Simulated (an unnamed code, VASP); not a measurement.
# Cross-check of SnTe between VASP and the unnamed code, part 2 of 2

Aim: how closely do two programs agree when they are given the same cell, functional and k mesh? The cell is taken from a series of runs on this material, whose earlier steps may have relaxed, scaled, displaced or heated it; both programs get it as it stands.

VASP 6.6.1 and the unnamed code.

So far. Step 2 (VASP: single point, HSE06, spin-orbit coupling): The k-mesh is coarse for exact exchange; levels may shift by about 0.1 eV on a finer one.

## Step 3: unnamed code: single point, HSE06, spin-orbit coupling

Level of this step: the unnamed code beside VASP: Kohn-Sham DFT, plane waves, HSE06, spin-orbit coupling (unnamed code).

The unnamed code runs on its fully relativistic PAW (standard-fr) files.

The same cell, functional, mesh and smearing now go to the unnamed code, which takes its cutoff from its data sets.

input.yaml

```yaml
crystal:
  lattice:
    - [4.5598147535, 0.0, 0.0]
    - [0.0, 4.5599599449, 0.0]
    - [0.0, 0.0, 29.4168237988]
  atoms:
    - { symbol: Sn, position: [0.0552566641, 0.0, 0.3682817467] }
    - { symbol: Te, position: [0.5447433359, 0.5, 0.3766520058] }
    - { symbol: Sn, position: [0.5552566641, 0.5, 0.2776071545] }
    - { symbol: Te, position: [0.0447433359, 0.0, 0.2692368954] }
  periodic: [true, true, false]
kpoints:
  mp_grid: { grid: [4, 4, 1] }
  band_path:
    path:
      - [0.0, 0.0, 0.0]
      - [0.5, 0.0, 0.0]
      - [0.5, 0.5, 0.0]
      - [0.0, 0.5, 0.0]
      - [0.4, 0.0, 0.0]
    npoints: 1
hamiltonian:
  xc: hse06
scf:
  occupations: { method: fermi_dirac, width: 0.02 }
  n_extra_bands: 10
magnetization:
  noncollinear: true
  spin_orbit: true
output:
  eigenvalues: true
```

Started as:

```console
dft run input.yaml --threads 3 --pin off --max-ram 92160MiB --backend cuda --devices 1 --max-vram 13GiB --events-out ev --progress --plain --runs-dir out
```

Numbers of over 12 decimals in the logs are rounded to 6 here.

Log:

```text
scf.n_extra_bands = 10 over 60 filled bands (N_el = 60.0): the run solves 70 bands
GPUs: using 1 of 1 available (devices: 1).
Engine: dft, x86_64-unknown-linux-gnu
Pseudopotentials: kind: paw_fr
Pseudopotential: Sn, paw_fr, valence charge 14, recommended cutoff 420 eV (normal), Sn.paw#standard-fr
Pseudopotential: Te, paw_fr, valence charge 16, recommended cutoff 420 eV (normal), Te.paw#standard-fr
Functional definition: HSE06
  parameter a = 0.25
  parameter omega = 0.11/bohr
  exchange = pbe_x - a*pbe_x_sr(omega) + a*exact_x_sr(omega)
  correlation = pbe_c
non-collinear run that drives no moment, with spin-orbit: no starting moment large enough to seed its density (crystal.atoms[].spin), no starting occupations that ask for one, no magnetisation constraint and no magnetic field, so the semilocal B_xc is pinned to zero
device memory: the entry about to start is reckoned to put 6.1 GiB on a device that reports 53.8 GiB free (of which the cap on the GPU budget leaves the run 13.0 GiB)
GPU FFT provider: cuFFT
GPU libraries: cuBLAS 13.8.2, cuFFT 12.4.0, cuSOLVER 12.3.4
Crystal: 4 atoms, lattice volume = 611.651 Å³
Basis set: ecut = 420 eV, 11947 PW (Γ)
Bands: 70, of which v1, the nominal top of the filled ones, is band 60 counted from 1 (59 counted from 0)
Symmetry: 4 space group operations + 4 with time reversal
Magnetic group: BNS 31.124 (UNI 222), of the structure as read, at distance tolerance 8.5e-5 Å
k-points: 9 of 16 (time reversal used)
Projection manifold: j_resolved (fully-relativistic pseudo-atomic orbitals)
Non-local potential: Sn, projectors of the file, l = 0: 2, l = 1: 4, l = 2: 4, l = 3: 4
Non-local potential: Te, projectors of the file, l = 0: 2, l = 1: 4, l = 2: 4, l = 3: 4
PAW form: soft (Blöchl's): semilocal exchange-correlation on the pseudo side does not see the compensation charge
PAW frozen core: Sn, regenerated for the run's functional, and the local potential with it (the file was generated under x = pbe(κ = 0.804, μ = 0.219515), c = pbe(β = 0.066725))
PAW frozen core: Te, regenerated for the run's functional, and the local potential with it (the file was generated under x = pbe(κ = 0.804, μ = 0.219515), c = pbe(β = 0.066725))
PAW one-centre angular grid: Sn, 590 points (default); XC on 96 Gauss nodes
PAW one-centre angular grid: Te, 590 points (default); XC on 96 Gauss nodes
Initial density: superposition of atomic densities (neutral atoms: chi_scale 0, normalization atom)
Initial wavefunctions: pseudopotential atomic-orbital guess
GPU buffer pool allocated for 204800 grid points (all kernels)
GPU transforms: local potential and band sums: pruned to the plane-wave sphere, on 32×32×200
Functional: x = pbe(κ = 0.804, μ = 0.219515), c = pbe(β = 0.066725), warm-up for x = pbe(κ = 0.804, μ = 0.219515) + 0.25 (exact − pbe) at short range (hse, ω = 0.207870 Å⁻¹), c = pbe(β = 0.066725); HSE06 as pw.x's `hse` composes it (authors' and Libxc's form: `xc: wpbeh`)
iter 1 solved again at ethr=1.20e-3 eV; its pass at ethr=1.00e-1 eV (dr2=7.20e-1 eV) is discarded
SCF iter   1: F=—  HF=-26019.145589 eV  |F-HF|=—  |Δ(HF+E_count)|=         —  Δρ=7.34e-3  dr2=7.41e-1  dr2_m=0.00e0 (ungated)  ethr=1.20e-3  |M|=0.00e0 ∫|m|=0.00e0 μB  |m|>n=0.0e0 m-floor=0.0e0 τ_xc=0.0e0  β_m=0.30  ⟨swp⟩=7.7  Hψ=3942  notcnv=0
preconditioner: auto → none  [insulator: Δε(μ)=1.374 eV  Ē_g=7.452 eV  σ=0.020 eV  W_gap=1.00  n_scr=60 (ndim 8)  ℏωp=6.7 eV  f_vac=0.739  D(μ)=0.00/eV (n_scr^D=0)]
SCF iter   2: F=—  HF=-26018.975533 eV  |F-HF|=—  |Δ(HF+E_count)|=   1.70e-1  Δρ=4.26e-3  dr2=1.39e-1  dr2_m=0.00e0 (ungated)  ethr=1.20e-3  |M|=0.00e0 ∫|m|=0.00e0 μB  |m|>n=0.0e0 m-floor=0.0e0 τ_xc=0.0e0  β_m=0.39  ⟨swp⟩=4.0  Hψ=1458  notcnv=0  defer=2
SCF iter   3: F=—  HF=-26018.963034 eV  |F-HF|=—  |Δ(HF+E_count)|=   1.25e-2  Δρ=1.91e-3  dr2=1.91e-2  dr2_m=0.00e0 (ungated)  ethr=2.31e-4  |M|=0.00e0 ∫|m|=0.00e0 μB  |m|>n=0.0e0 m-floor=0.0e0 τ_xc=0.0e0  β_m=0.51  ⟨swp⟩=5.9  Hψ=1634  notcnv=0
SCF iter   4: F=—  HF=-26018.966613 eV  |F-HF|=—  |Δ(HF+E_count)|=   3.58e-3  Δρ=6.52e-4  dr2=4.52e-3  dr2_m=0.00e0 (ungated)  ethr=3.19e-5  |M|=0.00e0 ∫|m|=0.00e0 μB  |m|>n=0.0e0 m-floor=0.0e0 τ_xc=0.0e0  β_m=0.46  ⟨swp⟩=5.6  Hψ=1794  notcnv=0  defer=2
iter 5 solved again at ethr=5.92e-7 eV; its pass at ethr=7.54e-6 eV (dr2=3.55e-4 eV) is discarded
SCF iter   5: F=—  HF=-26018.965869 eV  |F-HF|=—  |Δ(HF+E_count)|=   7.44e-4  Δρ=2.63e-4  dr2=3.70e-4  dr2_m=0.00e0 (ungated)  ethr=5.92e-7  |M|=0.00e0 ∫|m|=0.00e0 μB  |m|>n=0.0e0 m-floor=0.0e0 τ_xc=0.0e0  β_m=0.49  ⟨swp⟩=3.2  Hψ=3082  notcnv=0  defer=2
SCF iter   6: F=-26018.965893 eV  HF=-26018.965891 eV  |F-HF|=2.75e-6  |Δ(HF+E_count)|=   2.15e-5  Δρ=5.93e-5  dr2=1.23e-5  dr2_m=0.00e0 (ungated)  ethr=5.92e-7  |M|=0.00e0 ∫|m|=0.00e0 μB  |m|>n=0.0e0 m-floor=0.0e0 τ_xc=0.0e0  ⟨swp⟩=3.8  Hψ=1305  notcnv=0  defer=2
SCF 1 stopped early in 6 iterations: F = -26018.965893 eV  dr2 = 1.23e-5
[...]
Functional: x = pbe(κ = 0.804, μ = 0.219515) + 0.25 (exact − pbe) at short range (hse, ω = 0.207870 Å⁻¹), c = pbe(β = 0.066725); HSE06 as pw.x's `hse` composes it (authors' and Libxc's form: `xc: wpbeh`)
[...]
Frozen-core exchange: fock
SCF iter   1: F=—  HF=-26017.977093 eV  |F-HF|=—  |Δ(HF+E_count)|=         —  Δρ=2.01e-3  dr2=2.82e-2  dr2_m=0.00e0 (ungated)  ethr=2.05e-7  |M|=0.00e0 ∫|m|=0.00e0 μB  |m|>n=0.0e0 m-floor=0.0e0 τ_xc=0.0e0  β_m=0.30  ⟨swp⟩=14.1  Hψ=3768  notcnv=2
preconditioner: auto → none  [insulator: Δε(μ)=1.581 eV  Ē_g=8.307 eV  σ=0.020 eV  W_gap=1.00  n_scr=60 (ndim 8)  ℏωp=6.7 eV  f_vac=0.750  D(μ)=0.00/eV (n_scr^D=0)]
SCF iter   2: F=—  HF=-26017.969552 eV  |F-HF|=—  |Δ(HF+E_count)|=   7.54e-3  Δρ=1.07e-3  dr2=5.61e-3  dr2_m=0.00e0 (ungated)  ethr=2.05e-7  |M|=0.00e0 ∫|m|=0.00e0 μB  |m|>n=0.0e0 m-floor=0.0e0 τ_xc=0.0e0  β_m=0.42  ⟨swp⟩=6.3  Hψ=2697  notcnv=0
SCF iter   3: F=—  HF=-26017.979717 eV  |F-HF|=—  |Δ(HF+E_count)|=   1.02e-2  Δρ=6.00e-4  dr2=2.36e-3  dr2_m=0.00e0 (ungated)  ethr=2.05e-7  |M|=0.00e0 ∫|m|=0.00e0 μB  |m|>n=0.0e0 m-floor=0.0e0 τ_xc=0.0e0  β_m=0.42  ⟨swp⟩=6.3  Hψ=2527  notcnv=0  defer=2
SCF iter   4: F=—  HF=-26017.979083 eV  |F-HF|=—  |Δ(HF+E_count)|=   6.34e-4  Δρ=1.34e-4  dr2=1.34e-4  dr2_m=0.00e0 (ungated)  ethr=2.05e-7  |M|=0.00e0 ∫|m|=0.00e0 μB  |m|>n=0.0e0 m-floor=0.0e0 τ_xc=0.0e0  β_m=0.53  ⟨swp⟩=4.9  Hψ=1914  notcnv=0
SCF iter   5: F=—  HF=-26017.979300 eV  |F-HF|=—  |Δ(HF+E_count)|=   2.17e-4  Δρ=4.60e-5  dr2=2.17e-5  dr2_m=0.00e0 (ungated)  ethr=1.60e-7  |M|=0.00e0 ∫|m|=0.00e0 μB  |m|>n=0.0e0 m-floor=0.0e0 τ_xc=0.0e0  β_m=0.53  ⟨swp⟩=5.3  Hψ=1631  notcnv=0
SCF iter   6: F=-26017.979295 eV  HF=-26017.979296 eV  |F-HF|=1.25e-6  |Δ(HF+E_count)|=   3.79e-6  Δρ=1.46e-5  dr2=7.14e-6  dr2_m=0.00e0 (ungated)  ethr=2.74e-8  |M|=0.00e0 ∫|m|=0.00e0 μB  |m|>n=0.0e0 m-floor=0.0e0 τ_xc=0.0e0  ⟨swp⟩=3.6  Hψ=1549  notcnv=0
SCF 2 stopped early in 6 iterations: F = -26017.979295 eV  dr2 = 7.14e-6
hybrid outer 1: dexx = +1.268e-2 eV, tail = 2.04e-4 eV
GPU FFT provider: cuFFT
GPU libraries: cuBLAS 13.8.2, cuFFT 12.4.0, cuSOLVER 12.3.4
Projection manifold: j_resolved (fully-relativistic pseudo-atomic orbitals)
GPU buffer pool allocated for 204800 grid points (all kernels)
GPU transforms: local potential and band sums: pruned to the plane-wave sphere, on 32×32×200
Exchange kernel: α = 0.2500, screened, ω = 0.2079 Å⁻¹, Wigner–Seitz truncation, v(0) = 1044.2300 eV·Å³, q-mesh 4×4×1, nearest image of the exchange supercell L = 18.24 Å, pair-density grid 32×32×200, without the augmentation charges, whose exchange is taken in its separable form by FFT convolution over the k-point mesh (the finest that the files' search goes to), smooth part of the exact exchange by density-matrix convolution in up to 10.11 GiB of GPU memory as planned if the GPU has room (build and FFT work areas not counted)
Frozen-core exchange: fock
SCF iter   1: F=—  HF=-26017.978827 eV  |F-HF|=—  |Δ(HF+E_count)|=         —  Δρ=1.63e-5  dr2=1.97e-6  dr2_m=0.00e0 (ungated)  ethr=1.70e-6  |M|=0.00e0 ∫|m|=0.00e0 μB  |m|>n=0.0e0 m-floor=0.0e0 τ_xc=0.0e0  β_m=0.30  ⟨swp⟩=5.0  Hψ=1389  notcnv=0
preconditioner: auto → none  [insulator: Δε(μ)=1.586 eV  Ē_g=8.298 eV  σ=0.020 eV  W_gap=1.00  n_scr=60 (ndim 8)  ℏωp=6.7 eV  f_vac=0.750  D(μ)=0.00/eV (n_scr^D=0)]
SCF iter   2: F=—  HF=-26017.978834 eV  |F-HF|=—  |Δ(HF+E_count)|=   6.25e-6  Δρ=1.29e-5  dr2=1.38e-6  dr2_m=0.00e0 (ungated)  ethr=2.93e-9  |M|=0.00e0 ∫|m|=0.00e0 μB  |m|>n=0.0e0 m-floor=0.0e0 τ_xc=0.0e0  β_m=0.30  ⟨swp⟩=5.8  Hψ=2267  notcnv=0
SCF iter   3: F=—  HF=-26017.978833 eV  |F-HF|=—  |Δ(HF+E_count)|=   4.21e-7  Δρ=7.98e-6  dr2=3.53e-7  dr2_m=0.00e0 (ungated)  ethr=2.16e-9  |M|=0.00e0 ∫|m|=0.00e0 μB  |m|>n=0.0e0 m-floor=0.0e0 τ_xc=0.0e0  β_m=0.47  ⟨swp⟩=2.8  Hψ=1191  notcnv=0
SCF iter   4: F=-26017.978833 eV  HF=-26017.978833 eV  |F-HF|=2.34e-8  |Δ(HF+E_count)|=   3.63e-8  Δρ=2.08e-6  dr2=8.95e-8  dr2_m=0.00e0 (ungated)  ethr=4.55e-10  |M|=0.00e0 ∫|m|=0.00e0 μB  |m|>n=0.0e0 m-floor=0.0e0 τ_xc=0.0e0  ⟨swp⟩=4.9  Hψ=1515  notcnv=0
SCF 3 converged in 4 iterations: F = -26017.978833 eV  dr2 = 8.95e-8
hybrid outer 2: dexx = +1.876e-6 eV, tail = 2.33e-7 eV, Δε = 1.85e-3 eV (about 1.29e-4 eV left of the loop's levels)
device memory: the entry about to start is reckoned to put 2.4 GiB on a device that reports 57.0 GiB free (of which the cap on the GPU budget leaves the run 13.0 GiB)
NSCF: frozen V_eff on 5 k-points
hybrid SCF converged: 2 outer / 10 inner (+6 warm-up), last move |dexx| = 1.88e-6 eV, tail = 2.33e-7 eV
Magnetization: |M| = 0.0000 μB,  M = (+0.0000, +0.0000, +0.0000) μB
Absolute magnetization: 0.0000 μB (∫|m|)
  site 0: m = (+0.0000, +0.0000, +0.0000) μB, |m| = 0.0000 μB  (R = 1.20 Å)
  site 1: m = (+0.0000, +0.0000, +0.0000) μB, |m| = 0.0000 μB  (R = 1.20 Å)
  site 2: m = (+0.0000, +0.0000, +0.0000) μB, |m| = 0.0000 μB  (R = 1.20 Å)
  site 3: m = (+0.0000, +0.0000, +0.0000) μB, |m| = 0.0000 μB  (R = 1.20 Å)
Free energy (F): -26017.978833 eV
Frozen-core exchange: fock
Harris-Foulkes:  -26017.978833 eV  (|F-HF|=2.34e-8)
Internal energy: -26017.978833 eV  (E = F + TS)
E sigma→0 (E₀):  -26017.978833 eV
Fermi energy:    -3.929763 eV
--- Per-component energies (eV) ---
  E_band       = -1627.862965
  E_kinetic    = 728.482634
  E_local      = -91734.687337  (includes V_loc(G=0)·N_el)
  E_nonlocal   = -689.703211
  E_hartree    = 46025.692496
  E_xc         = -801.927270
  E_vxc        = -320.887625  (∫ρ·V_xc dr)
  E_exx        = -162.287583  (= α·E_x^exact, valence–valence)
  E_paw        = -17652.272535  (= ΣΔE_a)
  E_vpaw       = -1337.869535  (= ΣTr[D̂ρ^β])
  E_aug_tail   = -0.000389  (compensation charges beyond the density's cutoff)
  E_ewald      = 38268.546005
  E_core_change = 0.178357  (= ΣΔE_core)
  E_smearing   = -0.000000  (= −TS)
  E_closure    = -0.000000  (closes the sum)
  Σ components = -26017.978833   (vs F -26017.978833, Δ=7.28e-12)
--- Band table (eV; the first three rows and the last of 9) ---
  k-point 0: bands = [... 56 lower, -6.2144, -6.2144, -5.5068, -5.5068, -2.5661, -2.5661, -1.0634, -1.0634, ... 6 higher]
  k-point 1: bands = [... 56 lower, -5.6584, -5.6527, -5.0594, -5.0308, -2.7223, -2.7205, -2.1880, -2.1708, ... 6 higher]
  k-point 2: bands = [... 56 lower, -4.7681, -4.7681, -4.7210, -4.7210, -3.1354, -3.1354, -3.0949, -3.0949, ... 6 higher]
  k-point 8: bands = [... 56 lower, -6.5705, -6.5705, -6.5426, -6.5426, -1.1223, -1.1223, -1.1068, -1.1068, ... 6 higher]
  the weakly bound empty levels are not read free of the cell's end (exact_exchange)
```

It took 2 min on 1 × NVIDIA H100 80GB HBM3 (shared by up to 6 runs) with 3 threads of AMD EPYC 7R13 (Zen 3), shared host; peak memory 3 GiB.

## Step 4: Comparison

Known differences besides the potentials themselves: spin-orbit coupling enters by fully relativistic files in the unnamed code and inside the spheres in VASP; exact exchange at q = 0 is treated differently, which shows on coarse meshes; VASP keeps PBE cores, the unnamed code makes them for the functional; the unnamed code cuts the interaction across the vacuum, VASP repeats the sheet with a dipole correction (LDIPOL); the data sets hold 60 valence electrons in the unnamed code (on its fully relativistic PAW (standard-fr) files) and 40 in VASP; the cutoff is 420 eV in the unnamed code and 400 eV in VASP; VASP takes a coarser grid for exact exchange (PRECFOCK = Fast). Total energies have different zeros and are not compared.

Both answers:

```tsv
quantity	unnamed code	VASP	difference
gap on the k mesh (eV)	1.586	1.596	-0.011
```

A gap on the mesh is an upper bound, since the band edges may lie between its points. Where the cell holds vacuum, a pressure given here is an average over it and none of the material.

## Step 5: Results

```yaml
difference_in_gap_on_the_k_mesh_single_point_hse06_spin_orbit_coupling: -0.011 eV
```

The difference in gap on the k mesh is -0.011 eV (single point, HSE06, spin-orbit coupling), within the 0.08 eV picked in this series as the mark of a large difference. The data sets hold unlike numbers of valence electrons (60 in the unnamed code and 40 in VASP), so part of the differences may come from the potentials. Such differences can come from data sets, numerical settings and the points named under the comparisons, not from the functional's error against experiment.

[Lines on the potential files, build, host, timing and source positions are cut from VASP's logs without a mark.]

[Logs are printed without paths, hosts, clocks, repeated set-up lines and the standing remarks that a program may print on its own settings, such as how far it seeks lower states.]

[Hosts, paths, dates, database ids (printed as entryN), source tags and the programs' standing remarks are cut or masked in the printed files.]

[VASP runs that did not converge can be left out without a line of their own.]
